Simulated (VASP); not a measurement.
**VASP 6.6.1 run: NaF**

INCAR

```
LCHARG = .FALSE.
LDAU = .TRUE.
ENCUT = 520
LASPH = .TRUE.
IBRION = -1
EDIFF = 1E-7
ISMEAR = 0
PREC = Accurate
LDAUL = 2 2 2
NELM = 52
ISIF = 2
NBANDS = 14
NSW = 0
GGA = CA
LDAUTYPE = 2
LDAUU = 4 4 4
LREAL = .FALSE.
LWAVE = .FALSE.
SIGMA = 0.01
```

KPOINTS

```
KPOINTS created by Atomic Simulation Environment
0
Gamma
10 10 10
0 0 0
```

POSCAR

```
Na F
 1.0000000000000000
     2.7934851914443364   -0.0000000000000000   -0.0000000000000000
    -0.0000000000000000    2.7934851914443364   -0.0000000000000000
    -0.0000000000000000   -0.0000000000000000    2.7934851914443364
 Na  F
   1   1
Cartesian
 -0.0000000000000000  0.0000000000000000  0.0000000000000000
  1.3967425957221682  1.3967425957221682  1.3967425957221682
```

The recommended LDA PAW datasets give the neutral cell 14 valence electrons.

Command

```
mpirun -np 1 vasp_std
```

**Question.** Predict the outcome of this run.

**Answer.** It converged. Results: gap between bands v and c on the k mesh 5.78 eV; least direct gap on the k mesh 6.13 eV; pressure -3.6 GPa. Band v is the last that the valence electrons fill when counted band by band, and c is the next.

OSZICAR

```
N       E                     dE             d eps       ncg     rms          rms(c)
DAV:   1     0.100675307588E+03    0.10068E+03   -0.77275E+03  1586   0.124E+03
DAV:   2    -0.519435521254E+01   -0.10587E+03   -0.98476E+02  1742   0.334E+02
DAV:   3    -0.985473512650E+01   -0.46604E+01   -0.46537E+01  1796   0.634E+01
DAV:   4    -0.988693768348E+01   -0.32203E-01   -0.32201E-01  1802   0.564E+00
DAV:   5    -0.988720389825E+01   -0.26621E-03   -0.26621E-03  1856   0.509E-01    0.484E+00
DAV:   6    -0.911821297699E+01    0.76899E+00   -0.23277E+00  1864   0.147E+01    0.169E+00
DAV:   7    -0.907884945232E+01    0.39364E-01   -0.33508E-02  1616   0.251E+00    0.940E-01
DAV:   8    -0.905511909624E+01    0.23730E-01   -0.24277E-02  1686   0.364E+00    0.131E-01
DAV:   9    -0.905517130309E+01   -0.52207E-04   -0.17027E-03  1942   0.508E-01    0.669E-02
DAV:  10    -0.905512115857E+01    0.50145E-04   -0.33291E-04  1796   0.160E-01    0.230E-02
DAV:  11    -0.905511477409E+01    0.63845E-05   -0.22893E-05  1952   0.714E-02    0.171E-03
DAV:  12    -0.905511480053E+01   -0.26445E-07   -0.11415E-06  1726   0.118E-02    0.468E-04
DAV:  13    -0.905511480852E+01   -0.79897E-08   -0.44072E-08   978   0.197E-03
   1 F= -.90551148E+01 E0= -.90551148E+01  d E =-.555481E-68
```

One setting is odd (wrong count of Hubbard values), but here it hardly changes the result.

On sound settings LDA gives a gap of 5.78 eV on its mesh and a pressure of -3.6 GPa for the intended cell. This run's energy (σ→0) differs from it by 0 meV an atom.

The VASP run behind this (2 atoms in its input) took 8.3 s of wall time on one MPI rank of Intel Xeon Platinum 8488C. The host was shared with other jobs, which can slow a run.
